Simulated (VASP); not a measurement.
# RbVCl3 (Pm-3m) in VASP: single point with r2SCAN

Aim: the single point of RbVCl3 with r2SCAN.

All numbers are computed with VASP 6.6.1; they aren't measurements. Logs are shortened: lines on timing, memory, paths and dates and some standing lists are left out, and cuts for length are marked.

**1. The cell of the first run**

Symmetry: Pm-3m, No. 221, cubic system. Conventional cell: a = 5.025 Å, b = 5.025 Å, c = 5.025 Å, α = 90.00°, β = 90.00°, γ = 90.00°. Within 4.7 Å of Rb (site symmetry m-3m) lie 12 Cl at 3.55 Å and 8 V at 4.35 Å. V (site symmetry m-3m) has 6 Cl at 2.51 Å within 3.3 Å. Cl (site symmetry 4/mmm) has 2 V at 2.51 Å within 3.3 Å.

**2. Single point, r2SCAN, collinear spin, antiferromagnetic start**

File POSCAR:

```
RbVCl3
1.0
    5.0251470771      0.0000000000      5.0251470771
    0.0000000000      5.0251470771      5.0251470771
    0.0000000000      0.0000000000     10.0502941543
Rb V Cl
2 2 6
Direct
    0.0000000000      1.0000000000      1.0000000000
    0.0000000000      1.0000000000      0.5000000000
    0.5000000000      0.5000000000      0.7500000000
    0.5000000000      0.5000000000      0.2500000000
    0.5000000000      0.5000000000      0.5000000000
    0.5000000000      0.0000000000      0.0000000000
    1.0000000000      0.5000000000      0.0000000000
    0.5000000000      0.5000000000      0.0000000000
    0.5000000000      0.0000000000      0.5000000000
    1.0000000000      0.5000000000      0.5000000000
```

File INCAR.step1:

```
SYSTEM = RbVCl3
  PREC = Accurate
  ENCUT = 550
  ISMEAR = 0
  SIGMA = 0.02
  LREAL = .FALSE.
  LASPH = .TRUE.
  NELM = 200
  ISPIN = 2
  MAGMOM = 0 0 3 -3 0 0 0 0 0 0
  LMAXMIX = 4
  NBANDS = 58
  GGA = PE
  ALGO = Normal
  EDIFF = 1E-5
  LWAVE = .TRUE.
  LCHARG = .FALSE.
  GGA_COMPAT = .FALSE.
  KPAR = 4
```

File INCAR.step2:

```
SYSTEM = RbVCl3
  PREC = Accurate
  ENCUT = 550
  EDIFF = 1E-6
  ISMEAR = 0
  SIGMA = 0.02
  LREAL = .FALSE.
  LASPH = .TRUE.
  NELM = 200
  ALGO = Normal
  ISIF = 2
  LWAVE = .FALSE.
  LCHARG = .FALSE.
  ISPIN = 2
  MAGMOM = 0 0 3 -3 0 0 0 0 0 0
  LORBIT = 11
  LMAXMIX = 4
  METAGGA = R2SCAN
  LMIXTAU = .TRUE.
  NBANDS = 58
  ISTART = 1
  GGA_COMPAT = .FALSE.
  KPAR = 4
```

File KPOINTS:

```
Automatic mesh
0
G
  8 8 4
  0 0 0
```

Potentials or basis: VASP PAW PBE potentials, release 64 (Rb_sv, V_sv, Cl).

Run with:

```sh
$ cat potpaw_PBE.64/Rb_sv/POTCAR potpaw_PBE.64/V_sv/POTCAR potpaw_PBE.64/Cl/POTCAR > POTCAR
$ cp INCAR.step1 INCAR
$ mpirun -np 4 vasp_std > vasp.out
$ cp INCAR.step2 INCAR
$ mpirun -np 4 vasp_std > vasp.out
```

OUTCAR:

```text
SYSTEM = RbVCl3
   PREC = Accurate
   ENCUT = 550
   EDIFF = 1E-6
   ISMEAR = 0
   LREAL = .FALSE.
   LASPH = .TRUE.
   NELM = 200
   ISIF = 2
   ISPIN = 2
   LORBIT = 11
   METAGGA = R2SCAN
   ISTART = 1

 ion  position               nearest neighbor table
   1  0.000  0.000  0.000-   6 3.55   7 3.55   5 3.55   7 3.55   8 3.55   6 3.55   8 3.55   5 3.55
                             9 3.55  10 3.55   9 3.55  10 3.55   4 4.35   3 4.35   3 4.35   3 4.35
   2  0.000  0.000  0.500-   9 3.55  10 3.55   8 3.55   5 3.55  10 3.55   5 3.55   9 3.55   8 3.55
                             7 3.55   6 3.55   7 3.55   6 3.55   3 4.35   4 4.35   3 4.35   3 4.35
   3  0.500  0.500  0.750-   9 2.51  10 2.51   6 2.51   7 2.51   5 2.51   8 2.51   2 4.35   1 4.35
                             1 4.35   2 4.35   2 4.35   1 4.35   2 4.35   1 4.35
   4  0.500  0.500  0.250-   6 2.51   7 2.51   9 2.51  10 2.51   5 2.51   8 2.51   1 4.35   2 4.35
                             1 4.35   2 4.35   2 4.35   1 4.35   1 4.35   2 4.35
   5  0.500  0.500  0.500-   3 2.51   4 2.51   1 3.55   2 3.55   2 3.55   1 3.55
   6  0.500  0.000  0.000-   3 2.51   4 2.51   1 3.55   1 3.55   2 3.55   2 3.55
   7  0.000  0.500  0.000-   3 2.51   4 2.51   1 3.55   1 3.55   2 3.55   2 3.55
   8  0.500  0.500  0.000-   3 2.51   4 2.51   2 3.55   1 3.55   1 3.55   2 3.55
   9  0.500  0.000  0.500-   4 2.51   3 2.51   2 3.55   2 3.55   1 3.55   1 3.55
  10  0.000  0.500  0.500-   4 2.51   3 2.51   2 3.55   2 3.55   1 3.55   1 3.55

  LATTYP: Found a face centered cubic cell.
 ALAT       =    10.0502941542

  Lattice vectors:

 A1 = (   5.0251470771,  -5.0251470771,   0.0000000000)
 A2 = (   5.0251470771,   0.0000000000,   5.0251470771)
 A3 = (   0.0000000000,  -5.0251470771,   5.0251470772)

Analysis of symmetry for initial positions (statically):
=====================================================================
 Subroutine PRICEL returns following result:

  LATTYP: Found a simple cubic cell.
 ALAT       =     5.0251470771
[... 12 lines left out ...]
 Subroutine GETGRP returns: Found 48 space group operations
 (whereof 48 operations were pure point group operations)
 out of a pool of 48 trial point group operations.

The static configuration has the point symmetry O_h .

Analysis of symmetry for dynamics (positions and initial velocities):
=====================================================================
 Subroutine PRICEL returns following result:

  LATTYP: Found a simple cubic cell.
 ALAT       =     5.0251470771
[... 12 lines left out ...]
 Subroutine GETGRP returns: Found 48 space group operations
 (whereof 48 operations were pure point group operations)
 out of a pool of 48 trial point group operations.

The dynamic configuration has the point symmetry O_h .

Analysis of structural, dynamic, and magnetic symmetry:
=====================================================================
 Subroutine PRICEL returns following result:

  LATTYP: Found a simple cubic cell.
 ALAT       =     5.0251470771
[... 12 lines left out ...]
 Subroutine GETGRP returns: Found 48 space group operations
 (whereof 48 operations were pure point group operations)
 out of a pool of 48 trial point group operations.

The overall configuration has the point symmetry O_h .

 Subroutine INISYM returns: Found 48 space group operations
 (whereof 48 operations are pure point group operations),
 and found     2 'primitive' translations

----------------------------------------------------------------------------------------

                                     Primitive cell

  volume of cell :     126.8955

  direct lattice vectors                    reciprocal lattice vectors
     0.000000000 -5.025147077  0.000000000     0.000000000 -0.198999151  0.000000000
     5.025147077  0.000000000 -0.000000000     0.198999151  0.000000000  0.000000000
     0.000000000  0.000000000  5.025147077     0.000000000  0.000000000  0.198999151

  length of vectors
     5.025147077  5.025147077  5.025147077     0.198999151  0.198999151  0.198999151

  position of ions in fractional coordinates (direct lattice)
     0.000000000  0.000000000  0.000000000
     0.500000000  0.500000000  0.500000000
     0.500000000  0.500000000  0.000000000
     0.000000000  0.500000000  0.500000000
     0.500000000  0.000000000  0.500000000

  ion indices of the primitive-cell ions
   primitive index   ion index
[... 65 lines left out ...]
   ISPIN  =      2    spin polarized calculation?
   LNONCOLLINEAR =      F non collinear calculations
   LSORBIT =      F    spin-orbit coupling
   LASPH  =      T    aspherical Exc in radial PAW
   ENCUT  =  550.0 eV  40.42 Ry    6.36 a.u.  13.59 13.59 19.22*2*pi/ulx,y,z
   NELM   =    200;   NELMIN=  2; NELMDL=  0     # of ELM steps
   EDIFF  = 0.1E-05   stopping-criterion for ELM
   LREAL  =      F    real-space projection
   EDIFFG = 0.1E-04   stopping-criterion for IOM
   NSW    =      0    number of steps for IOM
   IBRION =     -1    ionic relax: 0-MD 1-quasi-New 2-CG
   NFREE  =      0    steps in history (QN), initial steepest desc. (CG)
   ISIF   =      2    stress and relaxation
   ISYM   =      2    0-nonsym 1-usesym 2-fastsym
   POTIM  = 0.5000    time-step for ionic-motion
   TEBEG  =    0.0;   TEEND  =   0.0 temperature during run
   PSTRESS=    0.0 pullay stress
   NELECT =      86.0000    total number of electrons
   NUPDOWN=      -1.0000    fix difference up-down
   EMIN   =  10.00;   EMAX   =-10.00  energy-range for DOS
   EFERMI =   0.00;   METHOD = LEGACY
   ISMEAR =     0;   SIGMA  =   0.02  broadening in eV -4-tet -1-fermi 0-gaus
   EFERMI_NEDOS =   21; number of points for ismear=-14 and -15
   IALGO  =     38    algorithm
   IMIX   =      4    mixing-type and parameters
     AMIX     =   0.40;   BMIX     =  1.00
     AMIX_MAG =   1.60;   BMIX_MAG =  1.00
  volume/ion in A,a.u.               =      25.38       171.27
  Fermi-wavevector in a.u.,A,eV,Ry     =   1.141341  2.156822 17.723765  1.302660
  Thomas-Fermi vector in A             =   2.278042
   LORBIT       =     11    0 simple, 1 ext, 2 COOP (PROOUT), +10 PAW based schemes
   METAGGA = R2SCAN    functional components
   LHFCALC =     F    Hartree Fock is set to
   AEXX    =    0.0000 exact exchange contribution
   IVDW    =     0    specifies the selected vdW correction
   LEPSILON=     F    determine dielectric tensor
   LRPA    =     F    only Hartree local field effects (RPA)
 spin polarized calculation
 Gauss-broadening in eV      SIGMA  =   0.02
  energy-cutoff  :      550.00
  volume of cell :      253.79
 maximum number of plane-waves:      7481
   NGX = 27   NGY = 27   NGZ = 39

 number of electron      86.0000002 magnetization      -0.0000000

 number of electron      86.0000002 magnetization       0.0000000

 Free energy of the ion-electron system (eV)
  ---------------------------------------------------
  ext. energy  EPLUGINS =         0.00000000
  ---------------------------------------------------
  free energy    TOTEN  =      -111.52606478 eV

  energy without entropy =     -111.52606478  energy(sigma->0) =     -111.52606478

 E-fermi :   2.7049     XC(G=0):  -9.1875

 val. band max:        2.4185497816   @ k =   0.5000   0.0000   0.0000
 cond. band min:       4.5597842114   @ k =   0.0000   0.0000   0.0000
 fundamental gap:      2.1412344298
 Fermi energy:         2.7048747069

 spin component 1

 k-point     1 :       0.0000    0.0000    0.0000
  band No.  band energies     occupation
      1     -64.4580      1.00000
      2     -61.3532      1.00000
      3     -37.3169      1.00000
      4     -37.3168      1.00000
      5     -37.3166      1.00000
      6     -34.1433      1.00000
[... 1091 lines left out ...]
     54       8.9632      0.00000
     55       8.9632      0.00000
 Fermi energy:         2.7048747069

 spin component 2

 k-point     1 :       0.0000    0.0000    0.0000
  band No.  band energies     occupation
      1     -64.4580      1.00000
      2     -61.3532      1.00000
      3     -37.3169      1.00000
      4     -37.3168      1.00000
      5     -37.3166      1.00000
      6     -34.1433      1.00000
[... 1091 lines left out ...]
     54       8.9632      0.00000
     55       8.9632      0.00000
 [bands above 55 left out]

------------------------ aborting loop because EDIFF is reached ----------------------------------------

  FORCE on cell =-STRESS in cart. coord.  units (eV):
  Direction    XX          YY          ZZ          XY          YZ          ZX
  --------------------------------------------------------------------------------------
  -------------------------------------------------------------------------------------
  Total       -1.5126602     -1.5126602     -1.5126602     -0.0000000      0.0000000      0.0000000
  in kB       -9.5493903     -9.5493903     -9.5493903     -0.0000000      0.0000000      0.0000000
  external PRESSURE =      -9.5493903 kB  Pullay stress =       0.0000000 kB

 VOLUME and BASIS-vectors are now :
 -----------------------------------------------------------------------------
  energy-cutoff  :      550.00
  volume of cell :      253.79
      direct lattice vectors                 reciprocal lattice vectors
     5.025147077  0.000000000  5.025147077     0.198999151  0.000000000  0.000000000
     0.000000000  5.025147077  5.025147077     0.000000000  0.198999151  0.000000000
     0.000000000  0.000000000 10.050294154    -0.099499575 -0.099499575  0.099499575

 POSITION                                       TOTAL-FORCE (eV/Angst)
 -----------------------------------------------------------------------------------
      0.00000      0.00000      0.00000        -0.000000      0.000000     -0.000000
      0.00000      0.00000      5.02515        -0.000000      0.000000     -0.000000
      2.51257      2.51257     12.56287         0.000000     -0.000000      0.000000
      2.51257      2.51257      7.53772         0.000000     -0.000000     -0.000000
      2.51257      2.51257     10.05029        -0.000000      0.000000     -0.000000
      2.51257      0.00000      2.51257        -0.000000      0.000000     -0.000000
      0.00000      2.51257      2.51257        -0.000000      0.000000     -0.000000
      2.51257      2.51257      5.02515        -0.000000      0.000000     -0.000000
      2.51257      0.00000      7.53772        -0.000000      0.000000     -0.000000
      0.00000      2.51257      7.53772        -0.000000      0.000000      0.000000
 -----------------------------------------------------------------------------------
    total drift:                                0.000000      0.000000     -0.000000

  FREE ENERGIE OF THE ION-ELECTRON SYSTEM (eV)
  ---------------------------------------------------
  free  energy   TOTEN  =      -111.5260647811 eV

  energy  without entropy=     -111.5260647811  energy(sigma->0) =     -111.52606478

 total charge

# of ion       s       p       d       tot
------------------------------------------
    1        1.937   5.409   0.014   7.360
    2        1.937   5.409   0.014   7.360
    3        2.124   6.086   3.045  11.255
    4        2.124   6.086   3.045  11.255
    5        1.595   3.607   0.000   5.203
    6        1.595   3.607   0.000   5.203
    7        1.595   3.607   0.000   5.203
    8        1.595   3.607   0.000   5.203
    9        1.595   3.607   0.000   5.203
   10        1.595   3.607   0.000   5.203
--------------------------------------------------
tot         17.694  44.634   6.119  68.447

 magnetization (x)

# of ion       s       p       d       tot
------------------------------------------
    1        0.000   0.000   0.000   0.000
    2        0.000   0.000   0.000   0.000
    3        0.021   0.016   2.615   2.652
    4       -0.021  -0.016  -2.615  -2.652
    5        0.000   0.000   0.000   0.000
    6        0.000   0.000   0.000   0.000
    7        0.000   0.000   0.000   0.000
    8        0.000   0.000   0.000   0.000
    9        0.000   0.000   0.000   0.000
   10        0.000   0.000   0.000   0.000
--------------------------------------------------
tot          0.000   0.000   0.000   0.000
```

It took 18 min on 4 MPI ranks of Intel Xeon Platinum 8375C at 2.90GHz (Ice Lake), shared host; peak memory 1.1 GiB.

Results:

| Property | Result |
| --- | --- |
| Free energy | -111.5261 eV |
| Pressure | -1.0 GPa |
| Band gap on the k mesh | 2.14 eV |
| Net moment | 0.00 μB per cell |
| Site moments | Rb +0.00; V +2.65, -2.65; Cl +0.00 μB |
| Valence electrons inside the program's atomic spheres | Rb 7.36; V 11.26; Cl 5.20 |

Caveat: the PAW data sets were made with another functional, which shifts forces and pressure a little.
